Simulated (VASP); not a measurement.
# SnBr4 (Pm-3m) in VASP: a series of runs

SnBr4 is run at these levels: PBE; tasks: single point, relaxation of cell and atoms.

Program: VASP 6.6.1. These are calculated values, not measurements. Logs are shortened: lines on timing, memory, paths and dates and some standing lists are left out, and cuts for length are marked.

### 1 The cell of the first run

It takes space group Pm-3m (No. 221, cubic). The conventional cell has a = 5.554 Å, b = 5.554 Å, c = 5.554 Å, α = 90.00°, β = 90.00°, γ = 90.00°. Within 3.7 Å of Sn (site symmetry m-3m) lie 6 Br at 2.78 Å. Within 3.7 Å of Br (site symmetry 4/mmm) lie 2 Sn at 2.78 Å. Br (site symmetry m-3m) has 12 Br at 3.93 Å and 8 Sn at 4.81 Å within 5.2 Å.

The cell was generated, and may not be a known phase.

### 2 Single point, PBE

Input file INCAR:

```
SYSTEM = SnBr4
PREC = Accurate
ENCUT = 520
EDIFF = 1E-6
ISMEAR = 0
SIGMA = 0.1
LREAL = .FALSE.
LASPH = .TRUE.
NELM = 100
ALGO = Normal
ISIF = 2
LWAVE = .FALSE.
LCHARG = .FALSE.
GGA = PE
NBANDS = 29
```

Input file KPOINTS:

```
Automatic mesh
0
G
  8 8 8
  0 0 0
```

Input file POSCAR:

```
SnBr4
1.0
    5.5536004457      0.0000000000      0.0000000000
    0.0000000000      5.5536004457      0.0000000000
    0.0000000000      0.0000000000      5.5536004457
Sn Br
1 4
Direct
    0.5000000000      0.5000000000      0.5000000000
    0.0000000000      0.5000000000      0.5000000000
    0.5000000000      0.0000000000      0.5000000000
    0.5000000000      0.5000000000      0.0000000000
    0.0000000000      0.0000000000      0.0000000000
```

Potentials or basis: VASP PAW PBE potentials, release 64 (Sn_d, Br).

Command:

```sh
> cat potpaw_PBE.64/Sn_d/POTCAR potpaw_PBE.64/Br/POTCAR > POTCAR
> mpirun -np 1 vasp_std > vasp.out
```

OUTCAR:

```text
SYSTEM = SnBr4
   PREC = Accurate
   ENCUT = 520
   EDIFF = 1E-6
   ISMEAR = 0
   LREAL = .FALSE.
   LASPH = .TRUE.
   NELM = 100
   ISIF = 2
   GGA = PE

 ion  position               nearest neighbor table
   1  0.500  0.500  0.500-   2 2.78   3 2.78   4 2.78   4 2.78   3 2.78   2 2.78
   2  0.000  0.500  0.500-   1 2.78   1 2.78
   3  0.500  0.000  0.500-   1 2.78   1 2.78
   4  0.500  0.500  0.000-   1 2.78   1 2.78
   5  0.000  0.000  0.000-

  LATTYP: Found a simple cubic cell.
 ALAT       =     5.5536004457

  Lattice vectors:

 A1 = (   5.5536004457,   0.0000000000,   0.0000000000)
 A2 = (   0.0000000000,   5.5536004457,   0.0000000000)
 A3 = (   0.0000000000,   0.0000000000,   5.5536004457)

Analysis of symmetry for initial positions (statically):
=====================================================================
 Subroutine PRICEL returns:
 Original cell was already a primitive cell.

 Routine SETGRP: Setting up the symmetry group for a
 simple cubic supercell.

 Subroutine GETGRP returns: Found 48 space group operations
 (whereof 48 operations were pure point group operations)
 out of a pool of 48 trial point group operations.

The static configuration has the point symmetry O_h .

Analysis of symmetry for dynamics (positions and initial velocities):
=====================================================================
 Subroutine PRICEL returns:
 Original cell was already a primitive cell.

 Routine SETGRP: Setting up the symmetry group for a
 simple cubic supercell.

 Subroutine GETGRP returns: Found 48 space group operations
 (whereof 48 operations were pure point group operations)
 out of a pool of 48 trial point group operations.

The dynamic configuration has the point symmetry O_h .

 Subroutine INISYM returns: Found 48 space group operations
 (whereof 48 operations are pure point group operations),
 and found     1 'primitive' translations

----------------------------------------------------------------------------------------

                                     Primitive cell

  volume of cell :     171.2868

  direct lattice vectors                    reciprocal lattice vectors
     5.553600446  0.000000000  0.000000000     0.180063368  0.000000000  0.000000000
     0.000000000  5.553600446  0.000000000     0.000000000  0.180063368  0.000000000
[... 85 lines left out ...]
   ISPIN  =      1    spin polarized calculation?
   LNONCOLLINEAR =      F non collinear calculations
   LSORBIT =      F    spin-orbit coupling
   LASPH  =      T    aspherical Exc in radial PAW
   ENCUT  =  520.0 eV  38.22 Ry    6.18 a.u.  10.33 10.33 10.33*2*pi/ulx,y,z
   NELM   =    100;   NELMIN=  2; NELMDL= -5     # of ELM steps
   EDIFF  = 0.1E-05   stopping-criterion for ELM
   LREAL  =      F    real-space projection
   EDIFFG = 0.1E-04   stopping-criterion for IOM
   NSW    =      0    number of steps for IOM
   IBRION =     -1    ionic relax: 0-MD 1-quasi-New 2-CG
   NFREE  =      0    steps in history (QN), initial steepest desc. (CG)
   ISIF   =      2    stress and relaxation
   ISYM   =      2    0-nonsym 1-usesym 2-fastsym
   POTIM  = 0.5000    time-step for ionic-motion
   TEBEG  =    0.0;   TEEND  =   0.0 temperature during run
   PSTRESS=    0.0 pullay stress
   NELECT =      42.0000    total number of electrons
   NUPDOWN=      -1.0000    fix difference up-down
   EMIN   =  10.00;   EMAX   =-10.00  energy-range for DOS
   EFERMI =   0.00;   METHOD = LEGACY
   ISMEAR =     0;   SIGMA  =   0.10  broadening in eV -4-tet -1-fermi 0-gaus
   EFERMI_NEDOS =   21; number of points for ismear=-14 and -15
   IALGO  =     38    algorithm
   IMIX   =      4    mixing-type and parameters
     AMIX     =   0.40;   BMIX     =  1.00
     AMIX_MAG =   1.60;   BMIX_MAG =  1.00
  volume/ion in A,a.u.               =      34.26       231.18
  Fermi-wavevector in a.u.,A,eV,Ry     =   1.024668  1.936342 14.285370  1.049945
  Thomas-Fermi vector in A             =   2.158468
   LORBIT       =      0    0 simple, 1 ext, 2 COOP (PROOUT), +10 PAW based schemes
   GGA     = PE    functional components
   LHFCALC =     F    Hartree Fock is set to
   AEXX    =    0.0000 exact exchange contribution
   IVDW    =     0    specifies the selected vdW correction
   LEPSILON=     F    determine dielectric tensor
   LRPA    =     F    only Hartree local field effects (RPA)
 non-spin polarized calculation
 Gauss-broadening in eV      SIGMA  =   0.10
  energy-cutoff  :      520.00
  volume of cell :      171.29
 maximum number of plane-waves:      4645
 NGX is ok and might be reduce to    42
   NGX = 21   NGY = 21   NGZ = 21

 number of electron      42.0000003 magnetization

 Free energy of the ion-electron system (eV)
  ---------------------------------------------------
  ext. energy  EPLUGINS =         0.00000000
  ---------------------------------------------------
  free energy    TOTEN  =       -11.40229676 eV

  energy without entropy =      -11.32612280  energy(sigma->0) =      -11.36420978

 E-fermi :   0.2041     XC(G=0):  -8.0493

 val. band max:        0.2038056232   @ k =   0.5000   0.3750   0.3750
 cond. band min:       0.2107930773   @ k =   0.1250   0.1250   0.0000
 fundamental gap:      0.0069874541
 Fermi energy:         0.2041174329

 k-point     1 :       0.0000    0.0000    0.0000
  band No.  band energies     occupation
      1     -21.1903      2.00000
      2     -21.1903      2.00000
      3     -21.1258      2.00000
      4     -21.1258      2.00000
      5     -21.1258      2.00000
      6     -14.1900      2.00000
[... 757 lines left out ...]
     28       9.2369      0.00000
     29       9.4544      0.00000

 [... further k-points ...]
[... 5 lines left out ...]
  --------------------------------------------------------------------------------------
  -------------------------------------------------------------------------------------
  Total       -0.0023031     -0.0023031     -0.0023031      0.0000000      0.0000000     -0.0000000
  in kB       -0.0215427     -0.0215427     -0.0215427      0.0000000      0.0000000     -0.0000000
  external PRESSURE =      -0.0215427 kB  Pullay stress =       0.0000000 kB

 VOLUME and BASIS-vectors are now :
 -----------------------------------------------------------------------------
  energy-cutoff  :      520.00
  volume of cell :      171.29
      direct lattice vectors                 reciprocal lattice vectors
     5.553600446  0.000000000  0.000000000     0.180063368  0.000000000  0.000000000
     0.000000000  5.553600446  0.000000000     0.000000000  0.180063368  0.000000000
     0.000000000  0.000000000  5.553600446     0.000000000  0.000000000  0.180063368

 POSITION                                       TOTAL-FORCE (eV/Angst)
 -----------------------------------------------------------------------------------
      2.77680      2.77680      2.77680         0.000000      0.000000      0.000000
      0.00000      2.77680      2.77680         0.000000      0.000000      0.000000
      2.77680      0.00000      2.77680         0.000000      0.000000      0.000000
      2.77680      2.77680      0.00000         0.000000      0.000000      0.000000
      0.00000      0.00000      0.00000         0.000000      0.000000      0.000000
 -----------------------------------------------------------------------------------
    total drift:                                0.000000     -0.000000     -0.000000

  FREE ENERGIE OF THE ION-ELECTRON SYSTEM (eV)
  ---------------------------------------------------
  free  energy   TOTEN  =       -11.4022967623 eV

  energy  without entropy=      -11.3261227952  energy(sigma->0) =      -11.36420978
```

stdout:

```text
POSCAR found type information on POSCAR SnBr
 POSCAR found :  2 types and       5 ions
 scaLAPACK will be used
 LDA part: xc-table for (Slater+PW92), standard interpolation
 POSCAR, INCAR and KPOINTS ok, starting setup
 FFT: planning ... GRIDC
 FFT: planning ... GRID_SOFT
 FFT: planning ... GRID
 WAVECAR not read
 entering main loop
```

Wall time 1.8 min (1 thread of Intel Xeon 6975P-C (Granite Rapids), shared host); peak memory 0.34 GiB.

Results:

```yaml
Free_energy: -11.4023 eV
Pressure: 0.0 GPa
Band_gap_on_the_k_mesh: zero (bands 21 and 22 overlap by 0.18 eV)
```

Levels at points of the mesh, in eV from the Fermi level:
```csv
k point,band 18,band 19,band 20,band 21,band 22,band 23,band 24,band 25
"(0.00, 0.00, 0.00)",-1.08,-1.08,0.07,0.07,0.07,6.14,6.88,6.88
"(0.50, 0.00, 0.00)",-1.08,-0.60,-0.14,-0.14,-0.04,3.37,6.81,6.81
"(0.50, 0.50, 0.00)",-0.48,-0.48,-0.09,-0.09,1.24,2.83,2.83,6.24
"(0.50, 0.50, 0.50)",-0.47,0.06,0.06,0.06,2.21,2.21,2.21,2.53
```

Caveat: semilocal functionals underestimate gaps, and a narrow one can read as zero; spin-orbit coupling is left out, which moves the levels of the heavy elements.

### 3 Relaxation of cell and atoms, PBE

This run uses another cell than the first one, of 33.76 Å³/atom.

Input file INCAR:

```
SYSTEM = SnBr4
ALGO = Normal
EDIFF = 1E-6
EDIFFG = -0.01
ENCUT = 600
GGA = PE
IBRION = 2
ISIF = 3
ISMEAR = 0
LASPH = .True.
LCHARG = .False.
LREAL = .False.
LWAVE = .False.
NELM = 100
NSW = 100
PREC = Accurate
SIGMA = 0.1
```

Input file KPOINTS:

```
k-points
0
Gamma
  8 8 8
  0 0 0
```

Changes to POSCAR since step 2:

```diff
@@ -2,5 +2,5 @@
 1.0
-    5.5536004457      0.0000000000      0.0000000000
-    0.0000000000      5.5536004457      0.0000000000
-    0.0000000000      0.0000000000      5.5536004457
+    5.5264676074      0.0000000000      0.0000000000
+    0.0000000000      5.5264676074      0.0000000000
+    0.0000000000      0.0000000000      5.5264676074
 Sn Br
```

Potentials or basis: VASP PAW PBE potentials, release 64 (Sn_d, Br).

Command:

```sh
> cat potpaw_PBE.64/Sn_d/POTCAR potpaw_PBE.64/Br/POTCAR > POTCAR
> mpirun -np 1 vasp_std > vasp.out
```

OUTCAR:

```text
SYSTEM = SnBr4
   EDIFF = 1E-6
   EDIFFG = -0.01
   ENCUT = 600
   GGA = PE
   IBRION = 2
   ISIF = 3
   ISMEAR = 0
   LASPH = .True.
   LREAL = .False.
   NELM = 100
   NSW = 100
   PREC = Accurate

 ion  position               nearest neighbor table
   1  0.500  0.500  0.500-   2 2.76   3 2.76   4 2.76   4 2.76   3 2.76   2 2.76
   2  0.000  0.500  0.500-   1 2.76   1 2.76
   3  0.500  0.000  0.500-   1 2.76   1 2.76
   4  0.500  0.500  0.000-   1 2.76   1 2.76
   5  0.000  0.000  0.000-

  LATTYP: Found a simple cubic cell.
 ALAT       =     5.5264676074

  Lattice vectors:

 A1 = (   5.5264676074,   0.0000000000,   0.0000000000)
 A2 = (   0.0000000000,   5.5264676074,   0.0000000000)
 A3 = (   0.0000000000,   0.0000000000,   5.5264676074)

[... 259 lines left out ...]

 number of electron      41.9999997 magnetization

 Free energy of the ion-electron system (eV)
  ---------------------------------------------------
  ext. energy  EPLUGINS =         0.00000000
  ---------------------------------------------------
  free energy    TOTEN  =       -11.40210479 eV

  energy without entropy =      -11.32584564  energy(sigma->0) =      -11.36397521

 E-fermi :   0.1955     XC(G=0):  -8.0453

 val. band max:        0.1951686543   @ k =   0.5000   0.3750   0.3750
 cond. band min:       0.2022334631   @ k =   0.1250   0.1250   0.0000
 fundamental gap:      0.0070648088
 Fermi energy:         0.1954950761

 k-point     1 :       0.0000    0.0000    0.0000
  band No.  band energies     occupation
      1     -21.1970      2.00000
      2     -21.1970      2.00000
      3     -21.1328      2.00000
      4     -21.1328      2.00000
      5     -21.1328      2.00000
      6     -14.1933      2.00000
[... 661 lines left out ...]
     24       3.7590      0.00000
     25       6.0099      0.00000

 [... further k-points ...]
[... 5 lines left out ...]
  --------------------------------------------------------------------------------------
  -------------------------------------------------------------------------------------
  Total       -0.0115513     -0.0115513     -0.0115513     -0.0000000      0.0000000     -0.0000000
  in kB       -0.1079427     -0.1079427     -0.1079427     -0.0000000      0.0000000     -0.0000000
  external PRESSURE =      -0.1079427 kB  Pullay stress =       0.0000000 kB
[... 20 lines left out ...]
  FREE ENERGIE OF THE ION-ELECTRON SYSTEM (eV)
  ---------------------------------------------------
  free  energy   TOTEN  =       -11.4021047941 eV

  energy  without entropy=      -11.3258456357  energy(sigma->0) =      -11.36397521

 reached required accuracy - stopping structural energy minimisation
```

Run time: 3.7 min. Hardware: 1 thread of Intel Xeon 6975P-C (Granite Rapids), shared host; peak memory 0.44 GiB.

Results:

| Quantity | Value |
| --- | --- |
| Free energy | -11.4021 eV |
| Relaxed volume | 34.29 Å³/atom |
| Relaxed cell | a = 5.555 Å, b = 5.555 Å, c = 5.555 Å, α = 90.00°, β = 90.00°, γ = 90.00° |
| Space group after relaxing (to 0.1 Å) | Pm-3m (No. 221) |
| Energy gained by relaxing | 0.6 meV/atom |
| Ionic steps | 3 |
| Pressure after relaxing | 0.0 GPa |
| Band gap on the k mesh | zero (bands 21 and 22 overlap by 0.18 eV) |

The path:
```csv
step,energy change (eV),largest force (eV/Å),pressure (GPa),volume (Å³)
1,0.0000,0.0000,0.35,168.79
2,-0.0026,0.0000,0.11,170.61
3,-0.0028,0.0000,-0.01,171.45
```

Final structure:
```
Sn Br
1.0
     5.55541    0.00000    0.00000
     0.00000    5.55541    0.00000
     0.00000    0.00000    5.55541
Sn Br
1 4
Cartesian
  2.7777 2.7777 2.7777
  0.0000 2.7777 2.7777
  2.7777 0.0000 2.7777
  2.7777 2.7777 0.0000
  0.0000 0.0000 0.0000
```

Levels at points of the mesh, in eV from the Fermi level:
```csv
k point,band 17,band 18,band 19,band 20,band 21,band 22,band 23,band 24,band 25
"(0.00, 0.00, 0.00)",-1.07,-1.07,-1.07,0.07,0.07,0.07,6.14,6.88,6.88
"(0.50, 0.00, 0.00)",-1.07,-1.07,-0.60,-0.14,-0.14,-0.04,3.37,6.80,6.80
"(0.50, 0.50, 0.00)",-1.35,-0.48,-0.48,-0.09,-0.09,1.24,2.83,2.83,6.24
"(0.50, 0.50, 0.50)",-0.47,-0.47,0.06,0.06,0.06,2.21,2.21,2.21,2.52
```

Caveat: semilocal functionals underestimate gaps, and a narrow one can read as zero; spin-orbit coupling is left out, which moves the levels of the heavy elements.

(Part 1 of 2 ends here.)

The gap in the log of VASP goes by the Fermi energy; the results here count the filled bands.